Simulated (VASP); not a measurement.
**LiCl: structure and properties in VASP**

What structure does LiCl take at this level, and what are its properties? The steps: full relaxation (r2SCAN + rVV10), second relaxation, single point with fields (r2SCAN + rVV10), bands along the symmetry lines (r2SCAN + rVV10), density of states (r2SCAN + rVV10), response to an electric field (r2SCAN + rVV10) and optical spectrum (r2SCAN + rVV10). Left out of this account: 1 further run (phonons: its modes failed a check). The start is a cell from a database of measured crystal structures.

Program: VASP 6.6.1. Level of theory: r2SCAN with rVV10; plane waves and PAW (Li_sv, Cl). Results are calculated unless marked as measured.

## 1. Set-up

Before any relaxation, the start is as follows. The structure is cubic, space group Fm-3m (No. 225). Conventional cell: a = 5.143 Å, b = 5.143 Å, c = 5.143 Å, α = 90.00°, β = 90.00°, γ = 90.00°. Li has 6 Cl at 2.57 Å nearest. Nearest to Cl lie 6 Li at 2.57 Å. Farther neighbours and most contacts between anions are not listed.

As a file:

```cif
data_structure
_symmetry_space_group_name_H-M 'P 1'
_symmetry_Int_Tables_number 1
_cell_length_a 3.6367
_cell_length_b 3.6367
_cell_length_c 3.6367
_cell_angle_alpha 60.000
_cell_angle_beta 60.000
_cell_angle_gamma 60.000
_cell_volume 34.01
loop_
_atom_site_label
_atom_site_type_symbol
_atom_site_fract_x
_atom_site_fract_y
_atom_site_fract_z
_atom_site_occupancy
Li1 Li 0.00000 0.00000 0.00000 1
Cl2 Cl 0.50000 0.50000 0.50000 1
```

## 2. Full relaxation (r2SCAN + rVV10)

The start need not lie at this functional's minimum. ISIF = 3 frees volume, shape and positions, and EDIFFG sets the threshold on forces and stress at which the search stops. r2SCAN adds the kinetic-energy density, costs more than a GGA and is run with LASPH. LUSE_VDW switches on a nonlocal correlation term for dispersion.

Input file INCAR:

```
SYSTEM = LiCl
PREC = Accurate
ENCUT = 650
EDIFF = 1E-06
NELM = 100
ISMEAR = 0
SIGMA = 0.05
LREAL = .FALSE.
ALGO = Normal
METAGGA = R2SCAN
LUSE_VDW = .TRUE.
IVDW_NL = 2
BPARAM = 11.95
CPARAM = 0.0093
LASPH = .TRUE.
NBANDS = 11
LORBIT = 11
LWAVE = .FALSE.
LCHARG = .FALSE.
KPAR = 2
IBRION = 2
NSW = 60
ISIF = 3
EDIFFG = -0.01
```

Input file POSCAR:

```
LiCl
1.0
    0.0000000000      2.5715000000      2.5715000000
    2.5715000000      0.0000000000      2.5715000000
    2.5715000000      2.5715000000      0.0000000000
Li Cl
1 1
Direct
    0.0000000000      0.0000000000      0.0000000000
    0.5000000000      0.5000000000      0.5000000000
```

Input file KPOINTS:

```
Automatic mesh
0
Gamma
8 8 8
0 0 0
```

Potentials, in the order of the species: Li_sv and Cl (PBE family, release 64).

Command:

```
$ mpirun -np 2 vasp_std
```

The log of the run:

```text
[banner, memory and clock lines left out]
running    2 mpi-ranks, on    1 nodes
 distrk:  each k-point on    1 cores,    2 groups
 distr:  one band on    1 cores,    1 groups

 POSCAR found type information on POSCAR LiCl
 POSCAR found :  2 types and       2 ions
|                                                                             |
|               ----> ADVICE to this user running VASP <----                  |
|                                                                             |
|     You have switched on vdW-DFT.                                           |
|     This routine was written and supplied by Jiri Klimes. We recommend      |
|     that you carefully read and cite the following publications:            |
|       J. Klimes, D.R. Bowler, A. Michelides                                 |
|          J. Phys.: Cond Matt. 22 022201 (2010)                              |
|       J. Klimes, D.R. Bowler, A. Michelides                                 |
|          Phys. Rev. B. 83, 195131 (2011)                                    |
|     and references therein.                                                 |
|                                                                             |

|                                                                             |
|               ----> ADVICE to this user running VASP <----                  |
|                                                                             |
|     You enforced a specific xc type in the INCAR file but a different       |
|     [... a line on the potential file left out ...]
|     I HOPE YOU KNOW WHAT YOU ARE DOING!                                     |
|                                                                             |

 LDA part: xc-table for (None), standard interpolation
 POSCAR, INCAR and KPOINTS ok, starting setup
 FFT: planning ... GRIDC
 FFT: planning ... GRID_SOFT
 FFT: planning ... GRID
 WAVECAR not read
 entering main loop
       N       E                     dE             d eps       ncg     rms          rms(c)
Total rVV10 correction in eV:      0.2482442    10.2462457
Total rVV10 correction in eV:      0.2482442    10.2462457
DAV:   1     0.400354081769E+02    0.40035E+02   -0.46779E+03   638   0.996E+02
DAV:   2    -0.112151542821E+02   -0.51251E+02   -0.49139E+02   794   0.169E+02
DAV:   3    -0.142051859591E+02   -0.29900E+01   -0.29804E+01   843   0.427E+01
DAV:   4    -0.142985703748E+02   -0.93384E-01   -0.93313E-01   938   0.719E+00
DAV:   5    -0.142993640883E+02   -0.79371E-03   -0.79370E-03   843   0.670E-01    0.256E+00
Total rVV10 correction in eV:      0.2566993    10.2462462
Total rVV10 correction in eV:      0.2566993    10.2462462
DAV:   6    -0.123164863763E+02    0.19829E+01   -0.46756E-01   861   0.572E+00    0.238E+00
Total rVV10 correction in eV:      0.2738365    10.2462463
Total rVV10 correction in eV:      0.2738365    10.2462463
DAV:   7    -0.123157232784E+02    0.76310E-03   -0.17174E-01   749   0.263E+00    0.714E-01
Total rVV10 correction in eV:      0.2678791    10.2462463
Total rVV10 correction in eV:      0.2678791    10.2462463
DAV:   8    -0.123139123326E+02    0.18109E-02   -0.46685E-02   820   0.122E+00    0.725E-01
Total rVV10 correction in eV:      0.2737994    10.2462463
Total rVV10 correction in eV:      0.2737994    10.2462463
DAV:   9    -0.123116178139E+02    0.22945E-02   -0.86473E-03   779   0.733E-01    0.715E-02
Total rVV10 correction in eV:      0.2740690    10.2462463
Total rVV10 correction in eV:      0.2740690    10.2462463
DAV:  10    -0.123117290849E+02   -0.11127E-03   -0.63915E-04   818   0.236E-01    0.322E-02
Total rVV10 correction in eV:      0.2740584    10.2462463
Total rVV10 correction in eV:      0.2740584    10.2462463
DAV:  11    -0.123118152656E+02   -0.86181E-04   -0.42550E-05   845   0.485E-02    0.184E-02
Total rVV10 correction in eV:      0.2740868    10.2462462
Total rVV10 correction in eV:      0.2740868    10.2462462
DAV:  12    -0.123118547334E+02   -0.39468E-04   -0.30149E-06   769   0.155E-02    0.973E-03
Total rVV10 correction in eV:      0.2740873    10.2462462
Total rVV10 correction in eV:      0.2740873    10.2462462
DAV:  13    -0.123118586016E+02   -0.38682E-05   -0.15464E-07   468   0.311E-03    0.533E-03
Total rVV10 correction in eV:      0.2740907    10.2462462
Total rVV10 correction in eV:      0.2740907    10.2462462
DAV:  14    -0.123118615415E+02   -0.29399E-05   -0.13617E-07   424   0.262E-03    0.330E-04
Total rVV10 correction in eV:      0.2740928    10.2462462
Total rVV10 correction in eV:      0.2740928    10.2462462
DAV:  15    -0.123118593093E+02    0.22322E-05   -0.20505E-08   403   0.132E-03    0.324E-04
Total rVV10 correction in eV:      0.2740924    10.2462462
Total rVV10 correction in eV:      0.2740924    10.2462462
DAV:  16    -0.123118594172E+02   -0.10786E-06   -0.40612E-09   409   0.591E-04
Total rVV10 correction in eV:      0.2740922    10.2462462
Total rVV10 correction in eV:      0.2740922    10.2462462
Total rVV10 correction in eV:      0.2740924    10.2462462
Total rVV10 correction in eV:      0.2740924    10.2462462
   1 F= -.12311859E+02 E0= -.12311859E+02  d E =-.123119E+02
 curvature:   0.00 expect dE= 0.000E+00 dE for cont linesearch  0.000E+00
 trial: gam= 0.00000 g(F)=  0.586E-64 g(S)=  0.960E-02 ort = 0.000E+00 (trialstep = 0.100E+01)
 search vector abs. value=  0.960E-02
 bond charge predicted
       N       E                     dE             d eps       ncg     rms          rms(c)
Total rVV10 correction in eV:      0.2745290    10.2462462
Total rVV10 correction in eV:      0.2745290    10.2462462
DAV:   1    -0.123476180984E+02   -0.35759E-01   -0.58626E-01   638   0.503E+00    0.119E+00
Total rVV10 correction in eV:      0.2717753    10.2462456
Total rVV10 correction in eV:      0.2717753    10.2462456
DAV:   2    -0.123229381098E+02    0.24680E-01   -0.53115E-02   817   0.155E+00    0.453E-01
Total rVV10 correction in eV:      0.2704704    10.2462456
Total rVV10 correction in eV:      0.2704704    10.2462456
DAV:   3    -0.123198964532E+02    0.30417E-02   -0.14481E-02   724   0.711E-01    0.278E-01
Total rVV10 correction in eV:      0.2705902    10.2462456
Total rVV10 correction in eV:      0.2705902    10.2462456
DAV:   4    -0.123197948940E+02    0.10156E-03   -0.31295E-04   785   0.158E-01    0.749E-02
Total rVV10 correction in eV:      0.2704988    10.2462456
Total rVV10 correction in eV:      0.2704988    10.2462456
DAV:   5    -0.123197661279E+02    0.28766E-04   -0.70748E-05   851   0.612E-02    0.215E-02
Total rVV10 correction in eV:      0.2704967    10.2462456
Total rVV10 correction in eV:      0.2704967    10.2462456
DAV:   6    -0.123197585257E+02    0.76021E-05   -0.22334E-06   752   0.134E-02    0.815E-03
Total rVV10 correction in eV:      0.2704958    10.2462456
Total rVV10 correction in eV:      0.2704958    10.2462456
DAV:   7    -0.123197573053E+02    0.12204E-05   -0.90953E-08   405   0.366E-03    0.422E-04
Total rVV10 correction in eV:      0.2704961    10.2462456
Total rVV10 correction in eV:      0.2704961    10.2462456
DAV:   8    -0.123197580595E+02   -0.75417E-06   -0.12200E-08   361   0.111E-03
Total rVV10 correction in eV:      0.2704956    10.2462456
Total rVV10 correction in eV:      0.2704956    10.2462456
Total rVV10 correction in eV:      0.2704957    10.2462456
Total rVV10 correction in eV:      0.2704957    10.2462456
   2 F= -.12319758E+02 E0= -.12319758E+02  d E =-.789864E-02
[...]
3 F= -.12321678E+02 E0= -.12321678E+02  d E =-.981826E-02
[...]
4 F= -.12321835E+02 E0= -.12321835E+02  d E =-.997518E-02
 curvature:   0.24 expect dE= 0.241E-03 dE for cont linesearch  0.241E-03
 ZBRENT: bracketing found
 ZBRENT: interpolating
 opt :   1.8766  next Energy=   -12.322161 (dE=-0.103E-01)
 bond charge predicted
       N       E                     dE             d eps       ncg     rms          rms(c)
Total rVV10 correction in eV:      0.2650781    10.2462451
Total rVV10 correction in eV:      0.2650781    10.2462451
DAV:   1    -0.123304313642E+02   -0.85967E-02   -0.16567E-01   638   0.266E+00    0.615E-01
Total rVV10 correction in eV:      0.2665596    10.2462452
Total rVV10 correction in eV:      0.2665596    10.2462452
DAV:   2    -0.123234964308E+02    0.69349E-02   -0.15488E-02   896   0.835E-01    0.245E-01
Total rVV10 correction in eV:      0.2672760    10.2462452
Total rVV10 correction in eV:      0.2672760    10.2462452
DAV:   3    -0.123224075075E+02    0.10889E-02   -0.39680E-03   703   0.374E-01    0.139E-01
Total rVV10 correction in eV:      0.2672477    10.2462452
Total rVV10 correction in eV:      0.2672477    10.2462452
DAV:   4    -0.123223775610E+02    0.29946E-04   -0.66494E-05   866   0.766E-02    0.475E-02
Total rVV10 correction in eV:      0.2672846    10.2462452
Total rVV10 correction in eV:      0.2672846    10.2462452
DAV:   5    -0.123223738891E+02    0.36720E-05   -0.12364E-05   859   0.290E-02    0.108E-02
Total rVV10 correction in eV:      0.2672839    10.2462452
Total rVV10 correction in eV:      0.2672839    10.2462452
DAV:   6    -0.123223774280E+02   -0.35389E-05   -0.75652E-07   593   0.744E-03    0.280E-03
Total rVV10 correction in eV:      0.2672869    10.2462452
Total rVV10 correction in eV:      0.2672869    10.2462452
DAV:   7    -0.123223768288E+02    0.59915E-06   -0.62276E-08   367   0.236E-03
Total rVV10 correction in eV:      0.2672871    10.2462452
Total rVV10 correction in eV:      0.2672871    10.2462452
Total rVV10 correction in eV:      0.2672870    10.2462452
Total rVV10 correction in eV:      0.2672870    10.2462452
   5 F= -.12322377E+02 E0= -.12322377E+02  d E =-.105174E-01
 curvature:  -0.48 expect dE=-0.204E-05 dE for cont linesearch -0.204E-05
 trial: gam=-0.02052 g(F)=  0.458E-61 g(S)=  0.422E-05 ort = 0.201E-03 (trialstep = 0.118E+01)
 search vector abs. value=  0.195E-08
 reached required accuracy - stopping structural energy minimisation
```

The job ended after 5.6 min (2 MPI ranks of AMD EPYC 7R43, shared host; peak memory 0.48 GiB).

Lines that name or quote the potential files are left out of all logs, and their timing lines are given in words.

OUTCAR, selected parts (step 2):

```text
ion  position               nearest neighbor table
   1  0.000  0.000  0.000-   2 2.57   2 2.57   2 2.57   2 2.57   2 2.57   2 2.57
   2  0.500  0.500  0.500-   1 2.57   1 2.57   1 2.57   1 2.57   1 2.57   1 2.57

  LATTYP: Found a face centered cubic cell.
 ALAT       =     5.1430000000

 Subroutine GETGRP returns: Found 48 space group operations
 (whereof 48 operations were pure point group operations)

The static configuration has the point symmetry O_h .

 Found     29 irreducible k-points:

   k-points           NKPTS =     29   k-points in BZ     NKDIM =     29   number of bands    NBANDS=     11

   dimension x,y,z NGX =    30 NGY =   30 NGZ =   30
   dimension x,y,z NGXF=    60 NGYF=   60 NGZF=   60

   ENCUT  =  650.0 eV  47.77 Ry    6.91 a.u.   7.56  7.56  7.56*2*pi/ulx,y,z

   NELECT =      10.0000    total number of electrons

 k-points in reciprocal lattice and weights: Automatic mesh
   0.00000000  0.00000000  0.00000000       0.002
   0.12500000  0.00000000  0.00000000       0.016
   0.25000000  0.00000000  0.00000000       0.016
   0.37500000  0.00000000  0.00000000       0.016
   0.50000000  0.00000000  0.00000000       0.008
   0.12500000  0.12500000  0.00000000       0.012
   0.25000000  0.12500000  0.00000000       0.047
   0.37500000  0.12500000  0.00000000       0.047
   0.50000000  0.12500000  0.00000000       0.047
[...]
-0.37500000  0.50000000  0.12500000       0.023
  -0.25000000  0.50000000  0.25000000       0.012

 average (electrostatic) potential at core
       1 -65.9599       2 -95.7112

 E-fermi :   0.9166

 k-point     1 :       0.0000    0.0000    0.0000
  band No.  band energies     occupation
      1     -44.1883      2.00000
      2     -13.6315      2.00000
      3       0.5132      2.00000
      4       0.5132      2.00000
      5       0.5132      2.00000
      6       8.0221      0.00000
      7      13.1685      0.00000
      8      13.1685      0.00000
      9      13.1685      0.00000
     10      15.9848      0.00000
    ...

 k-point     2 :       0.1250    0.0000    0.0000
  band No.  band energies     occupation
      1     -44.1879      2.00000
      2     -13.5467      2.00000
      3      -0.0412      2.00000
      4       0.4659      2.00000
      5       0.4659      2.00000
      6       8.4706      0.00000
      7      12.4469      0.00000
      8      13.1654      0.00000
      9      13.1656      0.00000
     10      14.5619      0.00000
    ...

 k-point     3 :       0.2500    0.0000    0.0000
  band No.  band energies     occupation
      1     -44.1868      2.00000
      2     -13.3296      2.00000
      3      -1.1736      2.00000
      4       0.3579      2.00000
      5       0.3579      2.00000
      6       8.7166      0.00000
      7      12.0617      0.00000
      8      12.0620      0.00000
      9      12.5527      0.00000
     10      15.3606      0.00000
    ...

  Total       -0.0076323     -0.0076323     -0.0076323      0.0000000      0.0000000     -0.0000000
  in kB       -0.3779481     -0.3779481     -0.3779481      0.0000000      0.0000000     -0.0000000
  external PRESSURE =      -0.3779481 kB  Pullay stress =       0.0000000 kB

  energy-cutoff  :      650.00
  volume of cell :       32.35
      direct lattice vectors                 reciprocal lattice vectors
    -0.000000000  2.529107740  2.529107740    -0.197698181  0.197698181  0.197698181
     2.529107740  0.000000000  2.529107740     0.197698181 -0.197698181  0.197698181
     2.529107740  2.529107740  0.000000000     0.197698181  0.197698181 -0.197698181

 POSITION                                       TOTAL-FORCE (eV/Angst)
 -----------------------------------------------------------------------------------
      0.00000      0.00000      0.00000        -0.000000     -0.000000     -0.000000
      2.52911      2.52911      2.52911         0.000000      0.000000      0.000000
 -----------------------------------------------------------------------------------
    total drift:                               -0.000000     -0.000000      0.000000

  FREE ENERGIE OF THE ION-ELECTRON SYSTEM (eV)
  ---------------------------------------------------
  free  energy   TOTEN  =       -12.3223768288 eV

  energy  without entropy=      -12.3223768288  energy(sigma->0) =      -12.32237683

 reached required accuracy - stopping structural energy minimisation

 total charge
# of ion       s       p       d       tot
------------------------------------------
    1        2.005   0.011   0.000   2.016
    2        1.596   3.629   0.000   5.225
--------------------------------------------------
tot          3.601   3.639   0.000   7.241

[... 3 further parts left out ...]
```

CONTCAR:

```
LiCl
   1.00000000000000
    -0.0000000000000000    2.5291077403405420    2.5291077403405420
     2.5291077403405420    0.0000000000000000    2.5291077403405420
     2.5291077403405420    2.5291077403405420    0.0000000000000000
  Li              Cl
     1     1
Direct
     0.0000000000000000    0.0000000000000000    0.0000000000000000
     0.5000000000000000    0.5000000000000000    0.5000000000000000
```

The gap is read on the k-mesh alone, so it is an upper bound where the band edges lie off the mesh. The PAW data sets were made with PBE, which is usual practice but a small mismatch for other functionals. The run keeps the 48 symmetry operations of its start, so it cannot find a distortion of lower symmetry.

Step by step:

| step | energy less that of the first step (eV) | largest force (eV/Å) | pressure (GPa) | volume (Å³) |
| --- | --- | --- | --- | --- |
| 1 | 0.0000 | 0.0000 | -1.72 | 34.01 |
| 2 | -0.0079 | 0.0000 | -0.90 | 33.12 |
| 3 | -0.0098 | 0.0000 | -0.44 | 32.71 |
| 4 | -0.0100 | 0.0000 | 0.59 | 31.90 |
| 5 | -0.0105 | 0.0000 | -0.04 | 32.35 |

| conventional cell, symmetrised | before | after | change |
| --- | --- | --- | --- |
| a (Å) | 5.143 | 5.058 | -1.6 % |
| b (Å) | 5.143 | 5.058 | -1.6 % |
| c (Å) | 5.143 | 5.058 | -1.6 % |
| volume (Å³/atom) | 17.00 | 16.18 | -4.9 % |

Final coordinates:

```xyz
2
Lattice="0.0000 2.5291 2.5291 2.5291 0.0000 2.5291 2.5291 2.5291 0.0000" Properties=species:S:1:pos:R:3 pbc="T T T"
Li    0.0000    0.0000    0.0000
Cl    2.5291    2.5291    2.5291
```

This step gave:

```
electrons                       : 10
bands                           : 11
irreducible k-points            : 29
symmetry operations             : 48
free energy (TOTEN)             : -12.32 eV
Fermi energy                    : 0.9166 eV
pressure                        : -0.03779 GPa
metallic                        : no
valence top at k                : 0, 0, 0
conduction bottom at k          : 0, 0, 0
least direct gap at k           : 0, 0, 0
SCF cycles over all ionic steps : 45
gap on the k-mesh               : 7.509 eV
least direct gap on the k-mesh  : 7.509 eV
```

It ends with forces that vanish by symmetry and a pressure of -0.04 GPa. The volume lies -4.9 % from that of the database's start, which holds the thermal and zero-point expansion of its experiment.

(Continued in part 2 of 5.)

[Lines on the potential files, build, host, timing and source positions are cut from VASP's logs without a mark.]

[Logs are printed without paths, hosts, clocks, repeated set-up lines and the standing remarks that a program may print on its own settings, such as how far it seeks lower states.]

[Hosts, paths, dates, database ids (printed as entryN), source tags and the programs' standing remarks are cut or masked in the printed files.]

[A measured line is paired with the nearest computed mode of its activity, which favours agreement.]

[In band tables of VASP the shares of atoms and orbitals are scaled to a sum of 1 inside the atoms' spheres.]
